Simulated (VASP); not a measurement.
```
CELL_PARAMETERS angstrom
      3.75000     0.00000     0.00000
      0.00000     3.75000     0.00000
      0.00000     0.00000     3.75000
ATOMIC_POSITIONS crystal
  Cu 0.00000 0.50000 0.50000
  Cu 0.50000 0.00000 0.50000
  Cu 0.50000 0.50000 0.00000
  Au 0.00000 0.00000 0.00000
```

The base run (VASP): PBE GGA, plane waves, VASP's PBE PAW potentials (set 64). Numerical set-up: 400 eV cut-off, 7×7×7 Γ-centred mesh, first-order Methfessel-Paxton smearing of 0.10 eV, potentials Cu Au.

The base run took about 8 core-seconds. Times come from single runs on busy shared machines, so they are rough: good to a factor of about 2.

Pressures at a finite cut-off hold a Pulay part: with the same potentials, the pressure rises from 3.43 GPa at 400 eV to 4.05 GPa at 800 eV.

| setting | cost over the base run | electronic steps | bands | pressure (GPa) |
|---|---|---|---|---|
| base run | reference | 15 | 26 | 3.43 |
| ENCUT = 520 | within a factor of 2 | 15 | 26 | 3.96 |
| ENCUT = 520, POTCAR Cu_pv Au (PBE.64 set) | within a factor of 2 | 14 | 37 | 2.20 |
| ENCUT = 800 | about 3 times | 15 | 26 | 4.05 |

Left out are runs that failed, have no time on record or changed the cell.

The compound is Cu3Au in the L1_2 structure. The cell was not relaxed at this level.
